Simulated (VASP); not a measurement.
These are PBE GGA, VASP's PBE PAW potentials (set 64) (plane waves; VASP) values and carry that method's errors.

A VASP calculation is set up with these files.

**POSCAR**
```
MnAs
1
    3.5399740000     0.0000000000     0.0000000000
   -1.7699870000     3.0657070000     0.0000000000
    0.0000000000     0.0000000000    11.9425490000
Mn As
4 4
Direct
  0.3333330000   0.6666670000   0.1250000000
  0.6666670000   0.3333330000   0.6250000000
  0.6666670000   0.3333330000   0.8750000000
  0.3333330000   0.6666670000   0.3750000000
  0.0000000000   0.0000000000   0.0000000000
  0.0000000000   0.0000000000   0.5000000000
  0.3333330000   0.6666670000   0.7500000000
  0.6666670000   0.3333330000   0.2500000000
```

**KPOINTS**
```
Automatic mesh
0
Gamma
7 7 2
0 0 0
```

INCAR:
```
ALGO  =  Normal
EDIFF  =  1E-6
ENCUT  =  270
GGA  =  PE
ISIF  =  2
ISMEAR  =  0
ISPIN  =  2
LASPH  =  .TRUE.
LCHARG  =  .FALSE.
LMAXMIX  =  4
LORBIT  =  11
LREAL  =  .FALSE.
LWAVE  =  .FALSE.
MAGMOM  =  4*4.0 4*0.0
NELM  =  100
PREC  =  Accurate
SIGMA  =  0.272
SYSTEM  =  MnAs
```

POTCAR, in this order: Mn_pv As (PBE.64 set). Program: vasp_std.

Question: What will the output report for the number of irreducible k-points (NKPTS), largest plane-wave count, number of space-group operations, FFT grid (NGX, NGY, NGZ)?

Answer: 
- number of irreducible k-points (NKPTS): 16
- largest plane-wave count: 1340
- number of space-group operations: 24
- FFT grid (NGX, NGY, NGZ): 20 × 20 × 64

The structure was generated: MnAs was put into an ordered model structure, which need not be its known phase. The cell was not relaxed at this level. The run is one of a series of settings (ENCUT = 270 against the base run), some of them coarse on purpose.
